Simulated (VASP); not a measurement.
# NbTe2 in VASP: further runs

Runs on NbTe2. Level: PBE+D3(BJ). Tasks: single point.

All numbers are computed with VASP 6.6.1; they aren't measurements. Logs are shortened: lines on timing, memory, paths and dates and some standing lists are left out, and cuts for length are marked.

### 1 The slab as given

The cell holds a slab with vacuum, 3 atoms: a = 3.594 Å, b = 3.594 Å, c = 32.000 Å, α = 90.00°, β = 90.00°, γ = 120.00°.

The cell was built by a generator and needn't be a form met in nature.

### 2 Single point, PBE+D3(BJ)

File INCAR:

```
SYSTEM = NbTe2
  PREC = Accurate
  ENCUT = 520
  EDIFF = 1E-6
  ISMEAR = 0
  SIGMA = 0.1
  LREAL = .False.
  LASPH = .True.
  NELM = 80
  ALGO = Fast
  ISIF = 2
  LWAVE = .False.
  LCHARG = .False.
  LDIPOL = .True.
  IDIPOL = 3
  DIPOL = 0.5 0.5 0.500
  GGA = PE
  IVDW = 12
  NBANDS = 20
```

File KPOINTS:

```
Automatic mesh
0
Gamma
  15 15 1
  0 0 0
```

File POSCAR:

```
NbTe2
1.0
    3.5942020837      0.0000000000      0.0000000000
   -1.7971010419      3.1126703108      0.0000000000
    0.0000000000      0.0000000000     32.0000000000
Nb Te
1 2
Direct
    0.0000000000      0.0000000000      0.5000000000
    0.3333333333      0.6666666667      0.5586399653
    0.6666666667      0.3333333333      0.4413600347
```

Potentials or basis: VASP PAW PBE potentials, release 64 (Nb_sv, Te).

On the command line:

```sh
> cat potpaw_PBE.64/Nb_sv/POTCAR potpaw_PBE.64/Te/POTCAR > POTCAR
> mpirun -np 1 vasp_std > vasp.out
```

OUTCAR:

```text
SYSTEM = NbTe2
   PREC = Accurate
   ENCUT = 520
   EDIFF = 1E-6
   ISMEAR = 0
   LREAL = .False.
   LASPH = .True.
   NELM = 80
   ISIF = 2
   GGA = PE
   IVDW = 12
 IVDW          = 12

 ion  position               nearest neighbor table
   1  0.000  0.000  0.500-   2 2.80   3 2.80   3 2.80   2 2.80   3 2.80   2 2.80
   2  0.333  0.667  0.559-   1 2.80   1 2.80   1 2.80
   3  0.667  0.333  0.441-   1 2.80   1 2.80   1 2.80

  LATTYP: Found a hexagonal cell.
 ALAT       =     3.5942020837
 C/A-ratio  =     8.9032278249

  Lattice vectors:

 A1 = (   3.5942020837,   0.0000000000,   0.0000000000)
 A2 = (  -1.7971010419,   3.1126703108,   0.0000000000)
 A3 = (   0.0000000000,   0.0000000000,  32.0000000000)

Analysis of symmetry for initial positions (statically):
=====================================================================
 Subroutine PRICEL returns:
 Original cell was already a primitive cell.

 Routine SETGRP: Setting up the symmetry group for a
 hexagonal supercell.

 Subroutine GETGRP returns: Found 12 space group operations
 (whereof 12 operations were pure point group operations)
 out of a pool of 24 trial point group operations.

The static configuration has the point symmetry D_3d.

Analysis of symmetry for dynamics (positions and initial velocities):
=====================================================================
 Subroutine PRICEL returns:
 Original cell was already a primitive cell.

 Routine SETGRP: Setting up the symmetry group for a
 hexagonal supercell.

 Subroutine GETGRP returns: Found 12 space group operations
 (whereof 12 operations were pure point group operations)
 out of a pool of 24 trial point group operations.

The dynamic configuration has the point symmetry D_3d.

 Subroutine INISYM returns: Found 12 space group operations
 (whereof 12 operations are pure point group operations),
 and found     1 'primitive' translations

----------------------------------------------------------------------------------------

                                     Primitive cell

  volume of cell :     358.0021

  direct lattice vectors                    reciprocal lattice vectors
     3.594202084  0.000000000  0.000000000     0.278225870  0.160633781  0.000000000
    -1.797101042  3.112670311  0.000000000     0.000000000  0.321267561  0.000000000
     0.000000000  0.000000000 32.000000000     0.000000000  0.000000000  0.031250000

  length of vectors
     3.594202084  3.594202084 32.000000000     0.321267561  0.321267561  0.031250000

[... 91 lines left out ...]
   TEBEG  =    0.0;   TEEND  =   0.0 temperature during run
   PSTRESS=    0.0 pullay stress
   NELECT =      25.0000    total number of electrons
   NUPDOWN=      -1.0000    fix difference up-down
   EMIN   =  10.00;   EMAX   =-10.00  energy-range for DOS
   EFERMI =   0.00;   METHOD = LEGACY
   ISMEAR =     0;   SIGMA  =   0.10  broadening in eV -4-tet -1-fermi 0-gaus
   EFERMI_NEDOS =   21; number of points for ismear=-14 and -15
   IALGO  =     68    algorithm
   IMIX   =      4    mixing-type and parameters
     AMIX     =   0.40;   BMIX     =  1.00
     AMIX_MAG =   1.60;   BMIX_MAG =  1.00
  volume/ion in A,a.u.               =     119.33       805.31
  Fermi-wavevector in a.u.,A,eV,Ry     =   0.674155  1.273968  6.183640  0.454485
  Thomas-Fermi vector in A             =   1.750789
   LORBIT       =      0    0 simple, 1 ext, 2 COOP (PROOUT), +10 PAW based schemes
   GGA     = PE    functional components
   LHFCALC =     F    Hartree Fock is set to
   AEXX    =    0.0000 exact exchange contribution
   IVDW    =    12    specifies the selected vdW correction
   LEPSILON=     F    determine dielectric tensor
   LRPA    =     F    only Hartree local field effects (RPA)
 non-spin polarized calculation
 RMM-DIIS sequential band-by-band and
 Gauss-broadening in eV      SIGMA  =   0.10
  energy-cutoff  :      520.00
  volume of cell :      358.00
 maximum number of plane-waves:      9719
 NGX is ok and might be reduce to    28
   NGX = 13   NGY = 13   NGZ =119

 dipolmoment           0.000000      0.000000      0.000000 electrons x Angstroem

 number of electron      25.0000002 magnetization

 dipolmoment           0.000000      0.000000     -0.000000 electrons x Angstroem

 Free energy of the ion-electron system (eV)
  ---------------------------------------------------
  ext. energy  EPLUGINS =         0.00000000
  ---------------------------------------------------
  free energy    TOTEN  =       -17.74094336 eV

  energy without entropy =      -17.73158645  energy(sigma->0) =      -17.73626491

 E-fermi :  -1.7967     XC(G=0):  -2.6407

 val. band max:       -1.8240276623   @ k =   0.1333   0.1333   0.0000
 cond. band min:      -1.7853336001   @ k =   0.0667   0.0000   0.0000
 fundamental gap:      0.0386940622
 Fermi energy:        -1.7967099523

 k-point     1 :       0.0000    0.0000    0.0000
  band No.  band energies     occupation
      1     -57.0261      2.00000
      2     -33.0657      2.00000
      3     -33.0657      2.00000
      4     -33.0588      2.00000
      5     -14.3594      2.00000
      6     -13.5831      2.00000
[... 541 lines left out ...]
     19       3.6626      0.00000
     20       5.0612      0.00000

 [... further k-points ...]

------------------------ aborting loop because EDIFF is reached ----------------------------------------

 vacuum level on the upper side and lower side of the slab       (xc-potential included)        -0.007        -0.007

 Edisp (eV)   -1.18904

 E8    (eV) :    -0.5862

  FORCE on cell =-STRESS in cart. coord.  units (eV):
  Direction    XX          YY          ZZ          XY          YZ          ZX
  --------------------------------------------------------------------------------------
  -------------------------------------------------------------------------------------
  Total      -0.06954    -0.06954    -0.04593     0.00000     0.00000     0.00000
  in kB      -0.31122    -0.31122    -0.20555     0.00000     0.00000     0.00000
  external pressure =       -0.28 kB  Pullay stress =        0.00 kB

 VOLUME and BASIS-vectors are now :
 -----------------------------------------------------------------------------
  energy-cutoff  :      520.00
  volume of cell :      358.00
      direct lattice vectors                 reciprocal lattice vectors
     3.594202084  0.000000000  0.000000000     0.278225870  0.160633781  0.000000000
    -1.797101042  3.112670311  0.000000000     0.000000000  0.321267561  0.000000000
     0.000000000  0.000000000 32.000000000     0.000000000  0.000000000  0.031250000

 POSITION                                       TOTAL-FORCE (eV/Angst)
 -----------------------------------------------------------------------------------
      0.00000      0.00000     16.00000         0.000000      0.000000      0.000000
     -0.00000      2.07511     17.87648         0.000000     -0.000000     -0.007816
      1.79710      1.03756     14.12352        -0.000000      0.000000      0.007816
 -----------------------------------------------------------------------------------
    total drift:                               -0.000000     -0.000000      0.000000

  FREE ENERGIE OF THE ION-ELECTRON SYSTEM (eV)
  ---------------------------------------------------
  free  energy   TOTEN  =       -18.9299846808 eV

  energy  without entropy=      -18.9206277721  energy(sigma->0) =      -18.92530623

 vacuum level on the upper side and lower side of the slab         2.769         2.769
```

stdout:

```text
POSCAR found type information on POSCAR NbTe
 POSCAR found :  2 types and       3 ions
 scaLAPACK will be used
 LDA part: xc-table for (Slater+PW92), standard interpolation
 POSCAR, INCAR and KPOINTS ok, starting setup
 FFT: planning ... GRIDC
 FFT: planning ... GRID_SOFT
 FFT: planning ... GRID
 WAVECAR not read
 entering main loop
```

Wall time 4.5 min (1 thread of Intel Xeon 6975P-C (Granite Rapids), shared host); peak memory 0.56 GiB.

Results:

| Property | Result |
| --- | --- |
| Free energy | -18.9300 eV |
| Largest force | 0.008 eV/Å |
| Band gap on the k mesh | none (metal or under the smearing width) |
| Dispersion energy per atom | -0.396 eV |

Forces in eV/Å, atoms in the order of the input:
```
Nb   0.000  0.000  0.000
Te   0.000  0.000 -0.008
Te   0.000  0.000  0.008
```

Levels at points of the mesh, in eV from the Fermi level:
| k point | band 10 | band 11 | band 12 | band 13 | band 14 | band 15 | band 16 | band 17 |
| --- | --- | --- | --- | --- | --- | --- | --- | --- |
| (0.00, 0.00, 0.00) | -1.81 | -0.33 | 0.22 | 0.22 | 1.42 | 1.42 | 3.91 | 3.94 |

Spin-orbit coupling is left out, which matters for the levels of Te.

### 3 Single point, PBE+D3(BJ)

This run uses another cell than the first one, of 119.84 Å³/atom, 1.004 times its volume.

File INCAR:

```
SYSTEM = NbTe2
PREC = Accurate
ENCUT = 520
EDIFF = 1E-6
ISMEAR = 0
SIGMA = 0.1
LREAL = .FALSE.
LASPH = .TRUE.
NELM = 100
ALGO = Fast
ISIF = 2
LWAVE = .FALSE.
LCHARG = .FALSE.
LDIPOL = .TRUE.
IDIPOL = 3
DIPOL = 0.5 0.5 0.500
GGA = PE
IVDW = 12
NBANDS = 20
```

File KPOINTS:

```
regular mesh
0
G
  15 15 1
  0 0 0
```

File POSCAR:

```
NbTe2
1.0
    3.6018109029      0.0000000000      0.0000000000
   -1.8009054515      3.1192597416      0.0000000000
    0.0000000000      0.0000000000     32.0000000000
Nb Te
1 2
Direct
    0.0000000000      0.0000000000      0.5000000000
    0.3333333333      0.6666666667      0.5584469848
    0.6666666667      0.3333333333      0.4415530152
```

Potentials or basis: VASP PAW PBE potentials, release 64 (Nb_sv, Te).

On the command line:

```sh
> cat potpaw_PBE.64/Nb_sv/POTCAR potpaw_PBE.64/Te/POTCAR > POTCAR
> mpirun -np 1 vasp_std > vasp.out
```

Run time: 4.3 min. Hardware: 1 thread of Intel Xeon 6975P-C (Granite Rapids), shared host; peak memory 0.57 GiB.

It converged, with:

```yaml
Free_energy: -18.9295 eV
Largest_force: 0.022 eV/Å
Band_gap_on_the_k_mesh: none (metal or under the smearing width)
Dispersion_energy_per_atom: -0.395 eV
```

Forces in eV/Å, atoms in the order of the input:
```
Nb   0.000  0.000  0.000
Te   0.000  0.000  0.022
Te   0.000  0.000 -0.022
```

Levels at points of the mesh, in eV from the Fermi level:
| k point | band 10 | band 11 | band 12 | band 13 | band 14 | band 15 | band 16 | band 17 |
| --- | --- | --- | --- | --- | --- | --- | --- | --- |
| (0.00, 0.00, 0.00) | -1.84 | -0.31 | 0.21 | 0.21 | 1.39 | 1.39 | 3.91 | 3.93 |

Spin-orbit coupling is left out, which matters for the levels of Te.

### 4 Single point, PBE+D3(BJ)

This run uses another cell than the first one, of 155.24 Å³/atom, 1.301 times its volume.

File INCAR:

```
SYSTEM = NbTe2
PREC     = Accurate       ! precision mode
ENCUT    = 520            ! plane-wave cutoff, eV
EDIFF    = 1E-6           ! SCF threshold, eV
ISMEAR   = 0              ! smearing method
SIGMA    = 0.1            ! smearing width, eV
LREAL    = .False.        ! projectors in reciprocal space
LASPH    = .True.         ! aspherical terms in the spheres
NELM     = 80             ! most SCF steps
ALGO     = Normal         ! electronic algorithm
ISIF     = 2              ! what is computed and relaxed
LWAVE    = .False.        ! write WAVECAR
LCHARG   = .False.        ! write CHGCAR
LDIPOL   = .True.       
IDIPOL   = 3            
DIPOL    = 0.5 0.5 0.500
GGA      = PE             ! functional
IVDW     = 12             ! dispersion correction
NBANDS   = 20             ! bands
```

File KPOINTS:

```
regular mesh
0
Gamma
  6 6 1
  0 0 0
```

File POSCAR:

```
NbTe2
1.0
    4.0994534400      0.0000000000      0.0000000000
   -2.0497267200      3.5502308207      0.0000000000
    0.0000000000      0.0000000000     32.0000000000
Nb Te
1 2
Direct
    0.0000000000      0.0000000000      0.5000000000
    0.3333333333      0.6666666667      0.5543280747
    0.6666666667      0.3333333333      0.4456719253
```

On the command line:

```sh
> cat potpaw_PBE.64/Nb_sv/POTCAR potpaw_PBE.64/Te/POTCAR > POTCAR
> mpirun -np 1 vasp_std > vasp.out
```

It took 60 s on 1 thread of Intel Xeon 6975P-C (Granite Rapids), shared host; peak memory 0.51 GiB.

It converged, with:

```yaml
Free_energy: -18.0839 eV
Largest_force: 0.726 eV/Å
Band_gap_on_the_k_mesh: none (metal or under the smearing width)
Dispersion_energy_per_atom: -0.313 eV
```

Forces on the atoms (eV/Å):
```
Nb   0.000  0.000  0.000
Te   0.000  0.000 -0.726
Te   0.000  0.000  0.726
```

Levels at points of the mesh, in eV from the Fermi level:
| k point | band 8 | band 9 | band 10 | band 11 | band 12 | band 13 | band 14 | band 15 | band 16 | band 17 |
| --- | --- | --- | --- | --- | --- | --- | --- | --- | --- | --- |
| (0.00, 0.00, 0.00) | -2.51 | -2.51 | -1.27 | -0.23 | -0.23 | 0.04 | 0.04 | 0.26 | 2.92 | 2.92 |
| (0.50, 0.00, 0.00) | -3.41 | -2.62 | -2.49 | -1.76 | -1.23 | -0.52 | 0.57 | 0.91 | 2.86 | 3.02 |

Spin-orbit coupling is left out, which matters for the levels of Te.

### 5 Summary

```tsv
cell	k mesh	gap on the mesh (eV)	largest force (eV/Å)
P-3m1, 119.33 Å³/atom	15 × 15 × 1	none	0.01
P-3m1, 119.84 Å³/atom	15 × 15 × 1	none	0.02
P-3m1, 155.24 Å³/atom	6 × 6 × 1	none	0.73
```

Alike in all rows: task single point; level PBE+D3(BJ); potentials or basis VASP PAW PBE potentials, release 64 (Nb_sv, Te); no spin polarisation; cutoff (eV) 520; smearing gaussian 0.1 eV.

Every run on the cell as given and a fine mesh finds a metal.

Total energies depend on the potentials used, so only differences within one code and one set of settings carry meaning.
